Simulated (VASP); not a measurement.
# NbW (Fm-3m) in VASP: further runs, part 2 of 3

VASP 6.6.1. Earlier steps stand in the parts before.

## (3) Single point, PBE

Input file INCAR:

```
PREC     = Accurate       # precision mode
ENCUT    = 500            # plane-wave cutoff, eV
EDIFF    = 1E-6           # SCF threshold, eV
ISMEAR   = -1             # smearing method
SIGMA    = 0.05           # smearing width, eV
LREAL    = F              # projectors in reciprocal space
LASPH    = T              # aspherical terms in the spheres
NELM     = 120            # most SCF steps
ALGO     = Normal         # electronic algorithm
ISIF     = 2              # what is computed and relaxed
LWAVE    = F              # write WAVECAR
LCHARG   = F              # write CHGCAR
GGA      = PE             # functional
NBANDS   = 20             # bands
GGA_COMPAT= F
```

Input file KPOINTS:

```
Automatic mesh
0
Gamma
  5 5 5
```

Input file POSCAR:

```
NbW
1.0
    0.0000000000      2.6793400000      2.6793400000
    2.6793400000      0.0000000000      2.6793400000
    2.6793400000      2.6793400000      0.0000000000
Nb W
1 1
Direct
    0.0000000000      0.0000000000      0.0000000000
    0.5000000000      0.5000000000      0.5000000000
```

Potentials or basis: VASP PAW PBE potentials, release 64 (Nb_sv, W_sv).

Run with:

```
cat potpaw_PBE.64/Nb_sv/POTCAR potpaw_PBE.64/W_sv/POTCAR > POTCAR
mpirun -np 1 vasp_std > vasp.out
```

OUTCAR:

```text
PREC = Accurate
   ENCUT = 500
   EDIFF = 1E-6
   ISMEAR = -1
   LREAL = F
   LASPH = T
   NELM = 120
   ISIF = 2
   GGA = PE

 ion  position               nearest neighbor table
   1  0.000  0.000  0.000-   2 2.68   2 2.68   2 2.68   2 2.68   2 2.68   2 2.68
   2  0.500  0.500  0.500-   1 2.68   1 2.68   1 2.68   1 2.68   1 2.68   1 2.68

  LATTYP: Found a face centered cubic cell.
 ALAT       =     5.3586800000

  Lattice vectors:

 A1 = (   0.0000000000,   2.6793400000,   2.6793400000)
 A2 = (   2.6793400000,   0.0000000000,   2.6793400000)
 A3 = (   2.6793400000,   2.6793400000,   0.0000000000)

Analysis of symmetry for initial positions (statically):
=====================================================================
 Subroutine PRICEL returns:
 Original cell was already a primitive cell.

 Routine SETGRP: Setting up the symmetry group for a
 face centered cubic supercell.

 Subroutine GETGRP returns: Found 48 space group operations
 (whereof 48 operations were pure point group operations)
 out of a pool of 48 trial point group operations.

The static configuration has the point symmetry O_h .

Analysis of symmetry for dynamics (positions and initial velocities):
=====================================================================
 Subroutine PRICEL returns:
 Original cell was already a primitive cell.

 Routine SETGRP: Setting up the symmetry group for a
 face centered cubic supercell.

 Subroutine GETGRP returns: Found 48 space group operations
 (whereof 48 operations were pure point group operations)
 out of a pool of 48 trial point group operations.

The dynamic configuration has the point symmetry O_h .

 Subroutine INISYM returns: Found 48 space group operations
 (whereof 48 operations are pure point group operations),
 and found     1 'primitive' translations
[... 90 lines left out ...]
   PSTRESS=    0.0 pullay stress
   NELECT =      27.0000    total number of electrons
   NUPDOWN=      -1.0000    fix difference up-down
   EMIN   =  10.00;   EMAX   =-10.00  energy-range for DOS
   EFERMI =   0.00;   METHOD = LEGACY
   ISMEAR =    -1;   SIGMA  =   0.05  broadening in eV -4-tet -1-fermi 0-gaus
   EFERMI_NEDOS =   21; number of points for ismear=-14 and -15
   IALGO  =     38    algorithm
   IMIX   =      4    mixing-type and parameters
     AMIX     =   0.40;   BMIX     =  1.00
     AMIX_MAG =   1.60;   BMIX_MAG =  1.00
  volume/ion in A,a.u.               =      19.23       129.80
  Fermi-wavevector in a.u.,A,eV,Ry     =   1.454872  2.749310 28.798825  2.116654
  Thomas-Fermi vector in A             =   2.571973
   LORBIT       =      0    0 simple, 1 ext, 2 COOP (PROOUT), +10 PAW based schemes
   GGA     = PE    functional components
   LHFCALC =     F    Hartree Fock is set to
   AEXX    =    0.0000 exact exchange contribution
   IVDW    =     0    specifies the selected vdW correction
   LEPSILON=     F    determine dielectric tensor
   LRPA    =     F    only Hartree local field effects (RPA)
 non-spin polarized calculation
  energy-cutoff  :      500.00
  volume of cell :       38.47
 maximum number of plane-waves:       990
   NGX = 13   NGY = 13   NGZ = 13

 number of electron      27.0000002 magnetization

 Free energy of the ion-electron system (eV)
  ---------------------------------------------------
  ext. energy  EPLUGINS =         0.00000000
  ---------------------------------------------------
  free energy    TOTEN  =       -20.84752343 eV

  energy without entropy =      -20.83530688  energy(sigma->0) =      -20.84141515

 E-fermi :   9.4149     XC(G=0): -12.2427

 val. band max:        9.3435253666   @ k =   0.4000   0.4000   0.0000
 cond. band min:       9.4853096180   @ k =  -0.4000   0.2000   0.0000
 fundamental gap:      0.1417842514
 Fermi energy:         9.4149263796

 k-point     1 :       0.0000    0.0000    0.0000
  band No.  band energies     occupation
      1     -64.2063      2.00000
      2     -45.1011      2.00000
      3     -28.4565      2.00000
      4     -28.4565      2.00000
      5     -28.4565      2.00000
      6     -21.1313      2.00000
[... 219 lines left out ...]
     19      13.4405      0.00000
     20      15.0409      0.00000

------------------------ aborting loop because EDIFF is reached ----------------------------------------

  FORCE on cell =-STRESS in cart. coord.  units (eV):
  Direction    XX          YY          ZZ          XY          YZ          ZX
  --------------------------------------------------------------------------------------
  -------------------------------------------------------------------------------------
  Total       -0.1651740     -0.1651740     -0.1651740      0.0000000     -0.0000000      0.0000000
  in kB       -6.8792118     -6.8792118     -6.8792118      0.0000000     -0.0000000      0.0000000
  external PRESSURE =      -6.8792118 kB  Pullay stress =       0.0000000 kB

 VOLUME and BASIS-vectors are now :
 -----------------------------------------------------------------------------
  energy-cutoff  :      500.00
  volume of cell :       38.47
      direct lattice vectors                 reciprocal lattice vectors
     0.000000000  2.679340000  2.679340000    -0.186613121  0.186613121  0.186613121
     2.679340000  0.000000000  2.679340000     0.186613121 -0.186613121  0.186613121
     2.679340000  2.679340000  0.000000000     0.186613121  0.186613121 -0.186613121

 POSITION                                       TOTAL-FORCE (eV/Angst)
 -----------------------------------------------------------------------------------
      0.00000      0.00000      0.00000        -0.000000      0.000000     -0.000000
      2.67934      2.67934      2.67934         0.000000     -0.000000      0.000000
 -----------------------------------------------------------------------------------
    total drift:                                0.000000      0.000000      0.000000

  FREE ENERGIE OF THE ION-ELECTRON SYSTEM (eV)
  ---------------------------------------------------
  free  energy   TOTEN  =       -20.8475234303 eV

  energy  without entropy=      -20.8353068776  energy(sigma->0) =      -20.84141515
```

OSZICAR:

```text
N       E                     dE             d eps       ncg     rms          rms(c)
DAV:   1     0.302051749532E+03    0.30205E+03   -0.15191E+04   400   0.140E+03
DAV:   2    -0.734204661016E+01   -0.30939E+03   -0.30227E+03   444   0.506E+02
DAV:   3    -0.208423203732E+02   -0.13500E+02   -0.12843E+02   588   0.930E+01
DAV:   4    -0.215769328681E+02   -0.73461E+00   -0.73055E+00   608   0.176E+01
DAV:   5    -0.215908253512E+02   -0.13892E-01   -0.13886E-01   596   0.239E+00    0.164E+01
DAV:   6    -0.209312888682E+02    0.65954E+00   -0.12308E+00   516   0.100E+01    0.628E+00
DAV:   7    -0.208439260774E+02    0.87363E-01   -0.53997E-01   668   0.619E+00    0.121E+00
DAV:   8    -0.208477956544E+02   -0.38696E-02   -0.37819E-02   504   0.143E+00    0.534E-01
DAV:   9    -0.208478516751E+02   -0.56021E-04   -0.14957E-02   472   0.101E+00    0.145E-01
DAV:  10    -0.208475470167E+02    0.30466E-03   -0.16494E-03   500   0.347E-01    0.598E-02
DAV:  11    -0.208475228048E+02    0.24212E-04   -0.94341E-05   492   0.101E-01    0.109E-02
DAV:  12    -0.208475241793E+02   -0.13745E-05   -0.60511E-06   480   0.259E-02    0.662E-03
DAV:  13    -0.208475234303E+02    0.74897E-06   -0.94597E-07   236   0.946E-03
   1 F= -.20847523E+02 E0= -.20841415E+02  d E =-.122166E-01
```

Wall time 6.3 s (1 thread of AMD EPYC 9R45 (Zen 5), shared host); peak memory 0.13 GiB.

Results:

```
Free energy : -20.8475 eV
Pressure    : -0.7 GPa
```

Levels at points of the mesh, in eV from the Fermi level:
| k point | band 10 | band 11 | band 12 | band 13 | band 14 | band 15 | band 16 | band 17 | band 18 | band 19 |
| --- | --- | --- | --- | --- | --- | --- | --- | --- | --- | --- |
| (0.00, 0.00, 0.00) | -3.39 | -3.39 | -3.01 | -3.01 | -3.01 | 5.01 | 5.01 | 5.01 | 7.54 | 7.63 |

Caveat: the k points lie up to 0.41 Å⁻¹ apart; spin-orbit coupling is left out, which moves the levels of the heavy elements.

[end of part 2 of 3]
